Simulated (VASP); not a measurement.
Method: LDA (Ceperley-Alder, Perdew-Zunger), VASP's LDA PAW potentials (set 64) (plane waves; VASP 6.6.1).

Input for VASP

File POSCAR:
```
PbF2
1.0
  0.0000000000   2.8186861222   2.8186861222
  2.8186861222   0.0000000000   2.8186861222
  2.8186861222   2.8186861222   0.0000000000
Pb F
1 2
Direct
  0.0000000000   0.0000000000   0.0000000000
  0.2500000000   0.2500000000   0.2500000000
  0.7500000000   0.7500000000   0.7500000000
```

INCAR:
```
SYSTEM = PbF2
PREC = Accurate; ENCUT = 620; LREAL = .FALSE.
LASPH = .TRUE.
EDIFF = 1E-6; NELM = 100; ALGO = Normal
LMAXMIX = 4
ISMEAR = 0; SIGMA = 0.05
IBRION = 2; NSW = 40; ISIF = 3
EDIFFG = -0.02; PSTRESS = 100
LWAVE = .FALSE.; LCHARG = .FALSE.
```

**KPOINTS**
```
Automatic mesh
0
Gamma
7 7 7
0 0 0
```

POTCAR, in this order: Pb_d F (LDA.64 set). Program: vasp_std.

Output

File OSZICAR:
```
       N       E                     dE             d eps       ncg     rms          rms(c)
DAV:   1     0.321650268852E+03    0.32165E+03   -0.16691E+04   728   0.209E+03
DAV:   2     0.111193552820E+02   -0.31053E+03   -0.29881E+03   776   0.501E+02
DAV:   3    -0.165685765003E+02   -0.27688E+02   -0.27420E+02   828   0.163E+02
DAV:   4    -0.173901449469E+02   -0.82157E+00   -0.81967E+00   802   0.287E+01
DAV:   5    -0.174151686027E+02   -0.25024E-01   -0.25023E-01   806   0.512E+00    0.730E+00
DAV:   6    -0.158738275841E+02    0.15413E+01   -0.81156E+00   972   0.269E+01    0.233E+00
DAV:   7    -0.158500683691E+02    0.23759E-01   -0.31246E-01   734   0.446E+00    0.132E+00
DAV:   8    -0.158289752670E+02    0.21093E-01   -0.75306E-02   750   0.361E+00    0.442E-01
DAV:   9    -0.158263720778E+02    0.26032E-02   -0.11885E-02   922   0.112E+00    0.915E-02
DAV:  10    -0.158265676224E+02   -0.19554E-03   -0.66249E-04   738   0.271E-01    0.276E-02
DAV:  11    -0.158265647356E+02    0.28868E-05   -0.22748E-05   760   0.724E-02    0.126E-02
DAV:  12    -0.158265636373E+02    0.10983E-05   -0.27969E-05   912   0.756E-02    0.487E-03
DAV:  13    -0.158265631595E+02    0.47784E-06   -0.37520E-06   562   0.285E-02
   1 F= -.13031063E+02 E0= -.13031063E+02  d E =-.130311E+02
```

**OUTCAR**
```
------------------------ aborting loop because EDIFF is reached ----------------------------------------
  FORCE on cell =-STRESS in cart. coord.  units (eV):
  Direction    XX          YY          ZZ          XY          YZ          ZX
  --------------------------------------------------------------------------------------
  Total        2.7971445      2.7971445      2.7971445     -0.0000000     -0.0000000      0.0000000
  in kB      100.0588092    100.0588092    100.0588092     -0.0000000     -0.0000000      0.0000000
  external PRESSURE =       0.0588092 kB  Pullay stress =     100.0000000 kB
  volume of cell :       44.79
      direct lattice vectors                 reciprocal lattice vectors
     0.000000000  2.818686122  2.818686122    -0.177387612  0.177387612  0.177387612
     2.818686122  0.000000000  2.818686122     0.177387612 -0.177387612  0.177387612
     2.818686122  2.818686122  0.000000000     0.177387612  0.177387612 -0.177387612
 POSITION                                       TOTAL-FORCE (eV/Angst)
 -----------------------------------------------------------------------------------
      0.00000      0.00000      0.00000         0.000000      0.000000      0.000000
      1.40934      1.40934      1.40934        -0.000000     -0.000000     -0.000000
      4.22803      4.22803      4.22803         0.000000      0.000000      0.000000
 -----------------------------------------------------------------------------------
    total drift:                                0.000000     -0.000000      0.000000
  FREE ENERGIE OF THE ION-ELECTRON SYSTEM (eV)
  ---------------------------------------------------
  free  energy   TOTEN  =       -15.8265631595 eV

  energy  without entropy=      -15.8265631595  energy(sigma->0) =      -15.82656316
  enthalpy is  TOTEN    =       -13.0310627193 eV   P V=        2.7955004402

 reached required accuracy - stopping structural energy minimisation
```
(Selected blocks of OUTCAR.)

The compound is PbF2 in the fluorite structure, the β form. It was relaxed first under an external pressure of 10 GPa.
